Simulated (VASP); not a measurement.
Method: PBE GGA with D4 dispersion, VASP's PBE PAW potentials (set 64) (plane waves; VASP 6.6.1).

VASP input:

KPOINTS:
```
Automatic mesh
0
Gamma
14 14 14
0 0 0
```

### POSCAR
```
ZrN
3.1640640
  0.0000000000   0.7071067775   0.7071067775
  0.7071067775   0.0000000000   0.7071067775
  0.7071067775   0.7071067775   0.0000000000
Zr N
1 1
Direct
  0.0000000000   0.0000000000   0.0000000000
  0.5000000000   0.5000000000   0.5000000000
```

INCAR:
```
ENCUT=520   # plane-wave cut-off (eV)
LMAXMIX=4
NELM=100
LREAL=F   # projection in real space or not
LASPH=T
LWAVE=F
ALGO=Normal   # blocked Davidson
ISMEAR=1   # Methfessel-Paxton
SIGMA=0.1   # width (eV)
PREC=Accurate
LCHARG=F
SYSTEM=ZrN
GGA=PE   # PBE
IVDW=13   # D4
EDIFF=1E-7
ISIF=2
```

POTCAR, in this order: Zr_sv N (PBE.64 set). Program: vasp_std.

What VASP printed:

**OSZICAR**
```
       N       E                     dE             d eps       ncg     rms          rms(c)
DAV:   1     0.134726121263E+03    0.13473E+03   -0.97954E+03  2496   0.143E+03
DAV:   2    -0.164739024683E+02   -0.15120E+03   -0.14331E+03  2952   0.377E+02
DAV:   3    -0.234014501381E+02   -0.69275E+01   -0.68490E+01  3484   0.786E+01
DAV:   4    -0.236769666168E+02   -0.27552E+00   -0.27537E+00  3304   0.142E+01
DAV:   5    -0.236827257153E+02   -0.57591E-02   -0.57587E-02  3432   0.186E+00    0.260E+01
DAV:   6    -0.202877036892E+02    0.33950E+01   -0.16762E+01  2948   0.346E+01    0.110E+01
DAV:   7    -0.202494820376E+02    0.38222E-01   -0.99510E-01  3324   0.839E+00    0.756E+00
DAV:   8    -0.202398457546E+02    0.96363E-02   -0.15698E-01  2952   0.387E+00    0.116E+00
DAV:   9    -0.202344197390E+02    0.54260E-02   -0.41008E-02  3216   0.137E+00    0.416E-01
DAV:  10    -0.202343899062E+02    0.29833E-04   -0.31701E-03  2868   0.685E-01    0.228E-01
DAV:  11    -0.202343728465E+02    0.17060E-04   -0.21134E-04  2836   0.184E-01    0.375E-02
DAV:  12    -0.202343695292E+02    0.33173E-05   -0.46710E-06  3584   0.241E-02    0.969E-03
DAV:  13    -0.202343696500E+02   -0.12077E-06   -0.41380E-07  2856   0.777E-03    0.112E-03
DAV:  14    -0.202343695738E+02    0.76204E-07   -0.27072E-08  1612   0.201E-03
   1 F= -.20851872E+02 E0= -.20851561E+02  d E =-.932856E-03
```

OUTCAR:
```
------------------------ aborting loop because EDIFF is reached ----------------------------------------
  Edisp (eV):   -0.61750
  FORCE on cell =-STRESS in cart. coord.  units (eV):
  Direction    XX          YY          ZZ          XY          YZ          ZX
  --------------------------------------------------------------------------------------
  Total       2.55681     2.55681     2.55681     0.00000     0.00000    -0.00000
  in kB     182.88899   182.88899   182.88899     0.00000     0.00000    -0.00000
  external pressure =      182.89 kB  Pullay stress =        0.00 kB
  volume of cell :       22.40
      direct lattice vectors                 reciprocal lattice vectors
     0.000000000  2.237331099  2.237331099    -0.223480557  0.223480557  0.223480557
     2.237331099  0.000000000  2.237331099     0.223480557 -0.223480557  0.223480557
     2.237331099  2.237331099  0.000000000     0.223480557  0.223480557 -0.223480557
  FREE ENERGIE OF THE ION-ELECTRON SYSTEM (eV)
  ---------------------------------------------------
  free  energy   TOTEN  =       -20.8518722964 eV

  energy  without entropy=      -20.8509394408  energy(sigma->0) =      -20.85156134
```
(Selected blocks of OUTCAR.)

The compound is ZrN in the rock salt structure. This cell is one point of a volume scan, at 0.94 of the reference volume. The electron count is odd and the run is not spin-polarised, which forces a metal.
